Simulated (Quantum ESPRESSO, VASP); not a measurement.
An input for Quantum ESPRESSO (PBEsol, spin-orbit coupling, PseudoDojo fully relativistic norm-conserving (PBESOL) pseudopotentials):

```
&control
 calculation = 'scf'
 outdir = './work'
 pseudo_dir = './'
 tprnfor = .true.
 tstress = .true.
/
&system
 ibrav = 1
 A = 3.1514820000
 nat = 1
 ntyp = 1
 ecutwfc = 80
 occupations = 'smearing'
 smearing = 'gauss'
 degauss = 0.019992
 noncolin = .true.
 lspinorb = .true.
/
&electrons
 conv_thr = 1e-10
 mixing_beta = 0.4
/
ATOMIC_SPECIES
Sb   121.7600  Sb.upf
ATOMIC_POSITIONS angstrom
Sb    0.0000000000    0.0000000000    0.0000000000
K_POINTS automatic
14 14 14  0 0 0
```

Task: Write the VASP files for the same calculation.

Result: One set of files that does it:

KPOINTS:
```
Automatic mesh
0
G
 14 14 14
0 0 0
```

INCAR:
```
SYSTEM = Sb
PREC = Accurate; ENCUT = 300; LREAL = .FALSE.
LASPH = .TRUE.
EDIFF = 1E-6; NELM = 100; ALGO = Normal
LMAXMIX = 4
ISMEAR = 0; SIGMA = 0.272
GGA = PS; GGA_COMPAT = .FALSE.
MAGMOM = 0.0 0.0 0.0
LSORBIT = .TRUE.; LNONCOLLINEAR = .TRUE.
ISIF = 2
LWAVE = .FALSE.; LCHARG = .FALSE.; LORBIT = 11
```

POSCAR:
```
Sb
3.1514820
  1.0000000000   0.0000000000   0.0000000000
  0.0000000000   1.0000000000   0.0000000000
  0.0000000000   0.0000000000   1.0000000000
Sb
1
Cart
  0.0000000000   0.0000000000   0.0000000000
```

POTCAR, in this order: Sb (PBE.64 set). Program: vasp_ncl.

Both are inputs of real runs that ended normally. What can't carry over is the choice of potentials or basis and its cut-off, and each code's defaults.

The structure comes from a computed database's Sb entry (Pm-3m); how it stands against other phases isn't given here. The cell was not relaxed at this level, and it may have been scaled.
